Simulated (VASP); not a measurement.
VASP ran on this input.

### INCAR
```
! general
SYSTEM = AlB2
PREC   = Accurate
ENCUT  = 520   ! plane-wave cut-off (eV)
LREAL  = .FALSE.   ! projection in real space or not
LASPH  = .TRUE.   ! aspherical one-centre terms

! electronic loop
EDIFF  = 1E-6   ! SCF stop (eV)
NELM   = 100
ALGO   = Normal

! smearing
ISMEAR = 1   ! Methfessel-Paxton
SIGMA  = 0.1

! functional
GGA    = PE   ! PBE

! ions
ISIF   = 2   ! forces and stress, cell fixed

! output
LWAVE  = .FALSE.
LCHARG = .FALSE.
```

### KPOINTS
```
Regular mesh
0
Gamma
11 11 9
0 0 0
```

POSCAR:
```
AlB2
1.0
  1.5050000000  -2.6067360000   0.0000000000
  1.5050000000   2.6067360000   0.0000000000
  0.0000000000   0.0000000000   3.2600000000
Al B
1 2
Cart
  0.0000000000   0.0000000000   0.0000000000
  1.5050000000   0.8689137378   1.6300000000
  1.5050000000  -0.8689137378   1.6300000000
```

POTCAR, in this order: Al_GW B (PBE.64 set). Program: vasp_std.

**Question.** Write an equivalent input for the unnamed code.

**Answer.** One equivalent input (not run):
Unnamed-code input:
```yaml
crystal:
  lattice:
    - [1.5050000, -2.6067360, 0.0000000]
    - [1.5050000, 2.6067360, 0.0000000]
    - [0.0000000, 0.0000000, 3.2600000]
  atoms:
    - { symbol: Al, position: [0.0000000, 0.0000000, 0.0000000] }
    - { symbol: B, position: [0.3333330, 0.6666670, 0.5000000] }
    - { symbol: B, position: [0.6666670, 0.3333330, 0.5000000] }
kpoints:
  mp_grid: { grid: [11, 11, 9] }
hamiltonian:
  xc: pbe
  pseudopotentials: { kind: paw }
scf:
  occupations: { method: methfessel_paxton, width: 0.1 }
  max_iter: 100
output: { forces: true, stress: true, eigenvalues: true }
```
The two are equivalent in intent, not identical: each code has its own PAW files, so the cut-off isn't converted (ENCUT is set for VASP's; basis.ecutwfc is left out, and the unnamed code then takes the one that its files recommend); the unnamed code stops its SCF on the density residual and VASP on the energy change (EDIFF).

The compound is AlB2 in the AlB2 type structure. The cell was not relaxed at this level. The run is one of a series of settings (POTCAR Al_GW B (PBE.64 set) against the base run), some of them coarse on purpose.
